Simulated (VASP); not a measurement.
Here is a VASP 6.6.1 calculation.

The input INCAR:

```
SYSTEM = BeB3
PREC = Accurate
ENCUT = 600
EDIFF = 1E-6
ISMEAR = 0
SIGMA = 0.1
LREAL = .FALSE.
LASPH = .TRUE.
NELM = 60
ALGO = Normal
ISIF = 3
LWAVE = .FALSE.
LCHARG = .FALSE.
GGA = PE
IBRION = 2
NSW = 90
EDIFFG = -0.04
```

File KPOINTS:

```
Automatic mesh
0
G
  6 6 6
  0 0 0
```

Contents of POSCAR:

```
BeB3
1.0
    3.4006488500      0.0000000000      0.0000000000
    0.0000000000      3.4006488500      0.0000000000
    0.0000000000      0.0000000000      2.9393776700
Be B
1 3
Direct
    0.0000000000      0.0000000000      0.0000000000
    0.5000000000      0.5000000000      0.0000000000
    0.0000000000      0.5000000000      0.5000000000
    0.5000000000      0.0000000000      0.5000000000
```

Potentials or basis: VASP PAW PBE potentials, release 64 (Be, B).

Launch:

```bash
$ cat potpaw_PBE.64/Be/POTCAR potpaw_PBE.64/B/POTCAR > POTCAR
$ mpirun -np 1 vasp_std > vasp.out
```

(1) What does it give for the relaxed volume?

(2) What does it give for the band gap on the k mesh?

(3) Estimate the space group after relaxing (to 0.05 Å).

Answers

(1) 6.24 Å³/atom.

(2) none (metal or under the smearing width).

(3) Pm-3m (No. 221).

Caveat: the volume moved by over 15 % at a fixed basis, so the end points are rough.

Cost: the PBE cell relaxation behind this (4 atoms in its input) needed 36 s of wall time on one MPI rank of Intel Xeon Platinum 8488C (Sapphire Rapids). The host was shared, so the time is rough.
